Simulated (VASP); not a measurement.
## NO on Al(100): which site?

Which site of Al(100) does NO prefer, and what does it do to the work function?

Program: VASP 6.6.1. Level of theory: PBE; plane waves and PAW (Al), in the first sound run; inputs show where later runs differ. Results are calculated unless marked as measured.

## (1) Starting point

It takes space group Fm-3m (No. 225, cubic). Conventional cell: a = 4.050 Å, b = 4.050 Å, c = 4.050 Å, α = 90.00°, β = 90.00°, γ = 90.00°. Al has 12 Al at 2.86 Å nearest.

As a file:

```xyz
1
Lattice="0.0000 2.0250 2.0250 2.0250 0.0000 2.0250 2.0250 2.0250 0.0000" Properties=species:S:1:pos:R:3 pbc="T T T"
Al    0.0000    0.0000    0.0000
```

## (2) The bulk reference, job relaxation, k-mesh 16×16×16

The bulk crystal is relaxed first, so that the slabs are cut at this functional's lattice.

Contents of INCAR:

```
SYSTEM = Al
PREC = Accurate
ENCUT = 570
EDIFF = 1E-06
NELM = 120
ISMEAR = 1
SIGMA = 0.15
LREAL = .FALSE.
ALGO = Normal
GGA = PE
NBANDS = 7
LORBIT = 11
LWAVE = .FALSE.
LCHARG = .FALSE.
KPAR = 4
LASPH = .TRUE.
IBRION = 2
NSW = 30
ISIF = 3
EDIFFG = -0.01
POTIM = 0.4
```

Contents of POSCAR:

```
Al
1.0
    0.0000000000      2.0250000000      2.0250000000
    2.0250000000      0.0000000000      2.0250000000
    2.0250000000      2.0250000000      0.0000000000
Al
1
Direct
    0.0000000000      0.0000000000      0.0000000000
```

Contents of KPOINTS:

```
Automatic mesh
0
Gamma
16 16 16
0 0 0
```

The projector-augmented-wave data sets are Al (PBE family, release 64).

Run with:

```
$ mpirun -np 4 vasp_std
```

Output:

```text
[banner, memory and clock lines left out]
running    4 mpi-ranks, on    1 nodes
 distrk:  each k-point on    1 cores,    4 groups
 distr:  one band on    1 cores,    1 groups

 POSCAR found type information on POSCAR Al
 POSCAR found :  1 types and       1 ions
 LDA part: xc-table for (Slater+PW92), standard interpolation
 POSCAR, INCAR and KPOINTS ok, starting setup
 FFT: planning ... GRIDC
 FFT: planning ... GRID_SOFT
 FFT: planning ... GRID
 WAVECAR not read
 entering main loop
       N       E                     dE             d eps       ncg     rms          rms(c)
DAV:   1    -0.213096213322E+01   -0.21310E+01   -0.91812E+02  2030   0.256E+02
DAV:   2    -0.376249213531E+01   -0.16315E+01   -0.15798E+01  2674   0.220E+01
DAV:   3    -0.377356858147E+01   -0.11076E-01   -0.11070E-01  2919   0.207E+00
DAV:   4    -0.377358860284E+01   -0.20021E-04   -0.20020E-04  2982   0.791E-02
DAV:   5    -0.377358862741E+01   -0.24572E-07   -0.24845E-07  2877   0.188E-03    0.129E+00
DAV:   6    -0.376060369681E+01    0.12985E-01   -0.16959E-03  2695   0.224E-01    0.751E-01
DAV:   7    -0.375113098369E+01    0.94727E-02   -0.50975E-03  2597   0.364E-01    0.146E-01
DAV:   8    -0.375112600047E+01    0.49832E-05   -0.15425E-05  3164   0.318E-02    0.765E-03
DAV:   9    -0.375112450618E+01    0.14943E-05   -0.82221E-07  2786   0.453E-03    0.722E-04
DAV:  10    -0.375112410611E+01    0.40007E-06   -0.36631E-09  1869   0.475E-04
   1 F= -.37511241E+01 E0= -.37513433E+01  d E =-.375112E+01
 curvature:   0.00 expect dE= 0.000E+00 dE for cont linesearch  0.000E+00
 trial: gam= 0.00000 g(F)=  0.916E-67 g(S)=  0.481E-03 ort = 0.000E+00 (trialstep = 0.100E+01)
 search vector abs. value=  0.481E-03
 bond charge predicted
       N       E                     dE             d eps       ncg     rms          rms(c)
DAV:   1    -0.375140224931E+01   -0.27774E-03   -0.28051E-03  2534   0.238E-01    0.414E-02
DAV:   2    -0.375139109706E+01    0.11152E-04   -0.16456E-05  2772   0.336E-02    0.166E-02
DAV:   3    -0.375138372710E+01    0.73700E-05   -0.25363E-06  2646   0.741E-03    0.448E-03
DAV:   4    -0.375138356683E+01    0.16026E-06   -0.17836E-07  1323   0.195E-03
   2 F= -.37513836E+01 E0= -.37516051E+01  d E =-.259461E-03
 trial-energy change:   -0.000259  1 .order   -0.000257   -0.000481   -0.000032
 step:   1.0713(harm=  1.0713)  dis= 0.00000  next Energy=    -3.751382 (dE=-0.258E-03)
 reached required accuracy - stopping structural energy minimisation
```

It took 5.6 s on 4 MPI ranks of Intel Xeon Platinum 8259CL at 2.50GHz (Skylake/Cascade Lake), shared host; peak memory 0.54 GiB; 20 s of CPU time.

The logs omit lines about the potential files and the build; timing stands in the text.

Parts of OUTCAR (step 2):

```text
ion  position               nearest neighbor table
   1  0.000  0.000  0.000-

  LATTYP: Found a face centered cubic cell.
 ALAT       =     4.0500000000

 Subroutine GETGRP returns: Found 48 space group operations
 (whereof 48 operations were pure point group operations)

The static configuration has the point symmetry O_h .

 Found    145 irreducible k-points:

   k-points           NKPTS =    145   k-points in BZ     NKDIM =    145   number of bands    NBANDS=      7

   dimension x,y,z NGX =    24 NGY =   24 NGZ =   24
   dimension x,y,z NGXF=    48 NGYF=   48 NGZF=   48

   ENCUT  =  570.0 eV  41.89 Ry    6.47 a.u.   5.57  5.57  5.57*2*pi/ulx,y,z

   NELECT =       3.0000    total number of electrons

 k-points in reciprocal lattice and weights: Automatic mesh
   0.00000000  0.00000000  0.00000000       0.000
   0.06250000  0.00000000  0.00000000       0.002
   0.12500000  0.00000000  0.00000000       0.002
   0.18750000  0.00000000  0.00000000       0.002
   0.25000000  0.00000000  0.00000000       0.002
   0.31250000  0.00000000  0.00000000       0.002
   0.37500000  0.00000000  0.00000000       0.002
   0.43750000  0.00000000  0.00000000       0.002
   0.50000000  0.00000000  0.00000000       0.001
[...]
-0.31250000  0.50000000  0.18750000       0.003
  -0.25000000  0.50000000  0.25000000       0.001

 average (electrostatic) potential at core
       1 -72.6156

 E-fermi :   8.0495

 k-point     1 :       0.0000    0.0000    0.0000
  band No.  band energies     occupation
      1      -3.1311      2.00000
      2      20.6347      0.00000
      3      20.6347      0.00000
      4      20.6347      0.00000
      5      22.1339      0.00000
      6      22.1339      0.00000
    ...

 k-point     2 :       0.0625    0.0000    0.0000
  band No.  band energies     occupation
      1      -3.0248      2.00000
      2      18.8481      0.00000
      3      20.2608      0.00000
      4      20.2608      0.00000
      5      22.6728      0.00000
      6      22.6728      0.00000
    ...

 k-point     3 :       0.1250    0.0000    0.0000
  band No.  band energies     occupation
      1      -2.7065      2.00000
      2      16.3302      0.00000
      3      19.6915      0.00000
      4      19.6915      0.00000
      5      22.7372      0.00000
      6      23.6765      0.00000
    ...

  Total       -0.0042930     -0.0042930     -0.0042930      0.0000000     -0.0000000      0.0000000
  in kB       -0.4172694     -0.4172694     -0.4172694      0.0000000     -0.0000000      0.0000000
  external PRESSURE =      -0.4172694 kB  Pullay stress =       0.0000000 kB

  energy-cutoff  :      570.00
  volume of cell :       16.48
      direct lattice vectors                 reciprocal lattice vectors
    -0.000000000  2.019960334  2.019960334    -0.247529613  0.247529613  0.247529613
     2.019960334 -0.000000000  2.019960334     0.247529613 -0.247529613  0.247529613
     2.019960334  2.019960334  0.000000000     0.247529613  0.247529613 -0.247529613

 POSITION                                       TOTAL-FORCE (eV/Angst)
 -----------------------------------------------------------------------------------
      2.01996      2.01996      0.00000         0.000000      0.000000     -0.000000
 -----------------------------------------------------------------------------------
    total drift:                               -0.000000     -0.000000     -0.000000

  FREE ENERGIE OF THE ION-ELECTRON SYSTEM (eV)
  ---------------------------------------------------
  free  energy   TOTEN  =        -3.7513835668 eV

  energy  without entropy=       -3.7520482024  energy(sigma->0) =       -3.75160511

 reached required accuracy - stopping structural energy minimisation

 total charge
# of ion       s       p       d       tot
------------------------------------------
    1        0.429   0.339   0.000   0.768

[... 3 further parts left out ...]
```

This run has no spin polarisation. Its electron count is odd, so without a moment it is a metal by construction. The run keeps the 48 symmetry operations of its start, so it cannot find a distortion of lower symmetry.

Step by step:

```csv
step,energy less that of the first step (eV),largest force (eV/Å),pressure (GPa),volume (Å³)
1,0.0000,0.0000,-0.62,16.61
2,-0.0003,0.0000,-0.04,16.48
```

```csv
"conventional cell, symmetrised",before,after,change
a (Å),4.050,4.040,-0.2 %
b (Å),4.050,4.040,-0.2 %
c (Å),4.050,4.040,-0.2 %
volume (Å³/atom),16.61,16.48,-0.7 %
```

The relaxed structure:

```cif
data_structure
_symmetry_space_group_name_H-M 'P 1'
_symmetry_Int_Tables_number 1
_cell_length_a 2.8567
_cell_length_b 2.8567
_cell_length_c 2.8567
_cell_angle_alpha 60.000
_cell_angle_beta 60.000
_cell_angle_gamma 60.000
_cell_volume 16.48
loop_
_atom_site_label
_atom_site_type_symbol
_atom_site_fract_x
_atom_site_fract_y
_atom_site_fract_z
_atom_site_occupancy
Al1 Al 0.00000 0.00000 0.00000 1
```

This step gave:

| Item | Value |
| --- | --- |
| electronic cycles | 14 |
| electrons | 3 |
| free energy (TOTEN) | -3.751 eV |
| energy at zero smearing | -3.752 eV |
| Fermi energy | 8.050 eV |
| metallic | yes |

The run ended after 2 ionic steps, 0.000 eV below its first step, once forces and stress met EDIFFG = -0.01.

Energy at zero smearing: -3.75161 eV.

## (3) The bulk reference, job self-consistent run, k-mesh 20×20×20

Contents of INCAR:

```
SYSTEM = Al
PREC = Normal
ENCUT = 440
EDIFF = 1E-06
NELM = 120
ISMEAR = 1
SIGMA = 0.15
LREAL = .FALSE.
ALGO = Fast
GGA = PE
NBANDS = 7
LORBIT = 11
LWAVE = .FALSE.
LCHARG = .FALSE.
KPAR = 4
LASPH = .TRUE.
```

Contents of POSCAR:

```
Al
1.0
    0.0000000000      2.0199603339      2.0199603339
    2.0199603339      0.0000000000      2.0199603339
    2.0199603339      2.0199603339      0.0000000000
Al
1
Direct
    0.0000000000      0.0000000000      0.0000000000
```

Contents of KPOINTS:

```
Automatic mesh
0
Gamma
20 20 20
0 0 0
```

Run with:

```
$ mpirun -np 4 vasp_std
```

Output:

```text
[... set-up lines as in an earlier step ...]
 entering main loop
       N       E                     dE             d eps       ncg     rms          rms(c)
DAV:   1    -0.252975561125E+01   -0.25298E+01   -0.74841E+02  3745   0.194E+02
DAV:   2    -0.375970933947E+01   -0.12300E+01   -0.11981E+01  4858   0.194E+01
DAV:   3    -0.376778213380E+01   -0.80728E-02   -0.80637E-02  4956   0.170E+00
DAV:   4    -0.376779583280E+01   -0.13699E-04   -0.13700E-04  5474   0.610E-02
[...]
RMM:   8    -0.374508337581E+01   -0.14646E-04   -0.15538E-04  3942   0.869E-02    0.239E-02
RMM:   9    -0.374508549891E+01   -0.21231E-05   -0.24109E-05  4050   0.343E-02    0.119E-02
RMM:  10    -0.374508493755E+01    0.56136E-06   -0.52109E-06  4131   0.161E-02
   1 F= -.37450849E+01 E0= -.37449895E+01  d E =-.286446E-03
```

The job ended after 2.8 s (4 MPI ranks; peak memory 0.47 GiB).

OUTCAR, selected parts (step 3):

```text
  Total       -0.0035976     -0.0035976     -0.0035976      0.0000000      0.0000000     -0.0000000
  in kB       -0.3496775     -0.3496775     -0.3496775      0.0000000      0.0000000     -0.0000000
  external PRESSURE =      -0.3496775 kB  Pullay stress =       0.0000000 kB

 POSITION                                       TOTAL-FORCE (eV/Angst)
 -----------------------------------------------------------------------------------
      0.00000      0.00000      0.00000        -0.000000     -0.000000     -0.000000
 -----------------------------------------------------------------------------------
    total drift:                                0.000000      0.000000      0.000000

  FREE ENERGIE OF THE ION-ELECTRON SYSTEM (eV)
  ---------------------------------------------------
  free  energy   TOTEN  =        -3.7450849376 eV

  energy  without entropy=       -3.7447984920  energy(sigma->0) =       -3.74498946

[... 3 further parts left out ...]
[key lines of the parts left out:]
E-fermi :   8.0681
```

This step gave:

* electronic cycles: 10
* free energy (TOTEN): -3.745 eV
* energy at zero smearing: -3.745 eV
* Fermi energy: 8.068 eV

Energy at zero smearing: -3.74499 eV.

The run ends at a pressure of -0.03 GPa.

[end of part 1 of 8]

[Lines on the potential files, build, host, timing and source positions are cut from VASP's logs without a mark.]

[Logs are printed without paths, hosts, clocks, repeated set-up lines and the standing remarks that a program may print on its own settings, such as how far it seeks lower states.]

[Hosts, paths, dates, database ids (printed as entryN), source tags and the programs' standing remarks are cut or masked in the printed files.]

[Runs that stopped without an error message from VASP are left out.]

[In band tables of VASP the shares of atoms and orbitals are scaled to a sum of 1 inside the atoms' spheres.]
